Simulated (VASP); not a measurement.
All values below come from PBEsol GGA, VASP's PBE PAW potentials (set 64) (plane waves; VASP 6.6.1).

VASP input:

File KPOINTS:
```
Automatic mesh
0
Gamma
6 6 3
0 0 0
```

**POSCAR**
```
CdI2
13.404440
  0.1545189504  -0.2676346793   0.0000000000
  0.1545189504   0.2676346793   0.0000000000
  0.0000000000   0.0000000000   0.5000000000
Cd I
1 2
Direct
 -0.0044190000  -0.0020070000  -0.0022720000
  0.3512690000   0.6870310000   0.2523710000
  0.6531500000   0.3149770000   0.7499010000
```

**INCAR**
```
# general
SYSTEM  = CdI2
PREC    = Accurate
ENCUT   = 300
LREAL   = F
LASPH   = T

# electronic loop
EDIFF   = 1E-6
NELM    = 100
ALGO    = Normal
LMAXMIX = 4

# smearing
ISMEAR  = -1
SIGMA   = 0.05

# functional
GGA     = PS

# ions
ISIF    = 2

# output
LWAVE   = F
LCHARG  = F
```

POTCAR, in this order: Cd I (PBE.64 set). Program: vasp_std.

The resulting files:

File OSZICAR:
```
       N       E                     dE             d eps       ncg     rms          rms(c)
DAV:   1     0.119122322264E+03    0.11912E+03   -0.88661E+03  1960   0.846E+02
DAV:   2    -0.100191270966E+01   -0.12012E+03   -0.11766E+03  2369   0.227E+02
DAV:   3    -0.654545738372E+01   -0.55435E+01   -0.55365E+01  2164   0.510E+01
DAV:   4    -0.663134377470E+01   -0.85886E-01   -0.85881E-01  3079   0.588E+00
DAV:   5    -0.663156987672E+01   -0.22610E-03   -0.22610E-03  2383   0.267E-01    0.817E+00
DAV:   6    -0.634348135660E+01    0.28809E+00   -0.68446E-01  1984   0.967E+00    0.644E+00
DAV:   7    -0.631917340323E+01    0.24308E-01   -0.26012E-01  2206   0.350E+00    0.197E+00
DAV:   8    -0.631604890464E+01    0.31245E-02   -0.41588E-02  2036   0.241E+00    0.489E-01
DAV:   9    -0.631578617907E+01    0.26273E-03   -0.29356E-03  2298   0.598E-01    0.184E-01
DAV:  10    -0.631578760988E+01   -0.14308E-05   -0.22050E-04  2354   0.126E-01    0.419E-02
DAV:  11    -0.631578957425E+01   -0.19644E-05   -0.78549E-06  2302   0.236E-02    0.160E-02
DAV:  12    -0.631579057018E+01   -0.99593E-06   -0.14783E-06  1744   0.992E-03
   1 F= -.63157906E+01 E0= -.63157906E+01  d E =-.964930E-10
```

OUTCAR:
```
------------------------ aborting loop because EDIFF is reached ----------------------------------------
  FORCE on cell =-STRESS in cart. coord.  units (eV):
  Direction    XX          YY          ZZ          XY          YZ          ZX
  --------------------------------------------------------------------------------------
  Total        1.4790709      1.5329205      1.5080717     -0.1088303     -0.0573559     -0.3577763
  in kB       23.7919151     24.6581247     24.2584139     -1.7506134     -0.9226111     -5.7550879
  external PRESSURE =      24.2361512 kB  Pullay stress =       0.0000000 kB
  volume of cell :       99.60
      direct lattice vectors                 reciprocal lattice vectors
     2.071240000 -3.587493000  0.000000000     0.241401286 -0.139373094  0.000000000
     2.071240000  3.587493000  0.000000000     0.241401286  0.139373094  0.000000000
     0.000000000  0.000000000  6.702220000     0.000000000  0.000000000  0.149204294
  FREE ENERGIE OF THE ION-ELECTRON SYSTEM (eV)
  ---------------------------------------------------
  free  energy   TOTEN  =        -6.3157905702 eV

  energy  without entropy=       -6.3157905701  energy(sigma->0) =       -6.31579057
```
(Selected blocks of OUTCAR.)

### OUTCAR
```
 val. band max:        2.6362884815   @ k =   0.0000   0.0000   0.3333

 cond. band min:       4.9324961681   @ k =  -0.0000   0.5000   0.3333


 Fermi energy:         3.7275345110

 k-point     1 :       0.0000    0.0000    0.0000
  band No.  band energies     occupation
      1      -9.9081      2.00000
      2      -9.0324      2.00000
      3      -5.1136      2.00000
      4      -5.0627      2.00000
      5      -4.9582      2.00000
      6      -4.8367      2.00000
      7      -4.8347      2.00000
      8      -1.5320      2.00000
      9       2.1537      2.00000
     10       2.3500      2.00000
     11       2.4501      2.00000
     12       2.4849      2.00000
     13       2.5281      2.00000
     14       5.2117      0.00000
     15       6.9136      0.00000
     16       8.7923      0.00000
     17       9.0651      0.00000

 k-point     2 :       0.1667   -0.0000    0.0000
  band No.  band energies     occupation
      1      -9.7480      2.00000
      2      -9.0118      2.00000
      3      -5.0463      2.00000
      4      -5.0182      2.00000
      5      -4.9189      2.00000
      6      -4.8453      2.00000
      7      -4.8336      2.00000
      8      -1.3990      2.00000
      9       0.8694      2.00000
     10       1.6505      2.00000
     11       1.8014      2.00000
     12       2.5378      2.00000
     13       2.6204      2.00000
     14       6.1429      0.00000
     15       7.5854      0.00000
     16       8.4891      0.00000
     17       9.1978      0.00000

 k-point     3 :      -0.0000    0.1667    0.0000
  band No.  band energies     occupation
      1      -9.7516      2.00000
      2      -9.0068      2.00000
      3      -5.0929      2.00000
      4      -5.0057      2.00000
      5      -4.9145      2.00000
      6      -4.8399      2.00000
      7      -4.8269      2.00000
      8      -1.3786      2.00000
      9       1.0343      2.00000
     10       1.6268      2.00000
     11       1.7096      2.00000
...
```

At this cut-off the stress carries a Pulay error, which pulls relaxed volumes low. Unless said otherwise, spin-orbit coupling is left out, though it shifts the bands of the heavy elements here.

The structure is a typed CdI2 crystal (P-3m1). The cell was not relaxed at this level, atoms are displaced from their ideal sites.
